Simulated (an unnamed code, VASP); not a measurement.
## Two plane-wave programs on CsFe2C2

The input INCAR:

```
SYSTEM = CsFe2C2
ALGO     = Fast           ! electronic algorithm
EDIFF    = 1E-7           ! SCF threshold, eV
ENCUT    = 520            ! plane-wave cutoff, eV
GGA      = PE             ! functional
ISIF     = 2              ! what is computed and relaxed
ISMEAR   = -5             ! smearing method
LASPH    = .TRUE.         ! aspherical terms in the spheres
LCHARG   = .TRUE.         ! write CHGCAR
LELF     = .TRUE.         ! ELF
LREAL    = .FALSE.        ! projectors in reciprocal space
LVHAR    = .TRUE.       
LWAVE    = .FALSE.        ! write WAVECAR
NBANDS   = 24             ! bands
NELM     = 60             ! most SCF steps
PREC     = Accurate       ! precision mode
SIGMA    = 0.1            ! smearing width, eV
```

Contents of KPOINTS:

```
k-points
0
G
  5 5 5
  0 0 0
```

Contents of POSCAR:

```
CsFe2C2
1.0
    0.0000000000      3.7811800000      0.0000000000
    3.7811800000      0.0000000000      0.0000000000
    1.8905900000      1.8905900000     -6.5580140000
Cs Fe C
1 2 2
Direct
    0.0000000000      0.0000000000      0.0000000000
    0.7500000000      0.2500000000      0.5000000000
    0.2500000000      0.7500000000      0.5000000000
    0.3362000000      0.3362000000      0.3276000000
    0.6638000000      0.6638000000      0.6724000000
```

Input for the unnamed code:

```yaml
crystal:
  lattice:
    - [0.0, 3.78118, 0.0]
    - [3.78118, 0.0, 0.0]
    - [1.89059, 1.89059, -6.558014]
  atoms:
    - { symbol: Cs, position: [0.0, 0.0, 0.0] }
    - { symbol: Fe, position: [0.75, 0.25, 0.5] }
    - { symbol: Fe, position: [0.25, 0.75, 0.5] }
    - { symbol: C, position: [0.3362, 0.3362, 0.3276] }
    - { symbol: C, position: [0.6638, 0.6638, 0.6724] }
  symmetry: { tolerance: 0.0003 }
kpoints:
  mp_grid: { grid: [5, 5, 5], shift: [0, 0, 0] }
magnetization:
  spin_polarized: false
scf:
  occupations: { method: tetrahedron_uncorrected }
hamiltonian:
  pseudopotentials: { kind: paw }
  xc: pbe
basis:
  ecutwfc: 420
  ecutrho_ratio: 4
output:
  forces: true
  stress: true
  eigenvalues: true
```

The cell was built by a generator and needn't be a form met in nature.

Alike in both runs: task single point; functional PBE; k mesh 5 × 5 × 5; no spin polarisation.

|  | VASP | unnamed code |
| --- | --- | --- |
| version | VASP 6.6.1 | unnamed code |
| potentials or method | VASP PAW PBE potentials, release 64 (Cs_sv, Fe, C) | PAW plane waves |
| plane-wave cutoff (eV) | 520 | 420 |
| occupations | tetrahedron | tetrahedron-uncorrected |
| valence electrons in the cell | 33 | 49 |

VASP gave:

| Quantity | Value |
| --- | --- |
| gap on the k mesh at the Fermi level (eV) | none |
| pressure (GPa) | -21.9 |
| largest component of the traceless stress (GPa) | 5.70 |
| rms of the force components (eV/Å) | 1.764 |

Question: Which values does the unnamed code return?

Answer: gap on the k mesh at the Fermi level (eV): none; pressure (GPa): -22.0; largest component of the traceless stress (GPa): 5.79; rms of the force components (eV/Å): 1.768.

Atom by atom the forces differ by 0.004 eV/Å (rms over components). A gap of «none» marks a metal or a gap that the smearing closes. The two sets of potentials don't hold the same shells in valence. The unnamed code warned: «band_table_not_solved_further».

Caveats: so large a pressure means that the cell lies far from this level's equilibrium, or that cutoff or potentials fall short (VASP); forces of over 1 eV/Å show positions far from the minimum, so gaps and moduli don't describe the material at rest; tetrahedron occupations give inexact forces and stress in metals. The runs have no spin-orbit coupling, so splittings on Cs are missing. Spin polarisation is off, so any magnetic state and its effect on volume and gap are missing.

How long it took:

|  | unnamed code | VASP |
| --- | --- | --- |
| wall time | 3.6 s | not given |
| run on | 1 thread | 1 core |
| processor | Arm Neoverse V2 | Intel Xeon 6975P-C (Granite Rapids) |
| launch command | `dft run input.yaml --threads 1 --pin off --max-ram 2560MiB --backend cpu --events-out ev --progress --plain --runs-dir out` | `mpirun -np 1 vasp_std > vasp.out` |

Each time is that of a single run on a host shared with other jobs, which can slow it. A time includes anything else that the run computed. The unnamed code was a development build. These times show the scale of the cost.
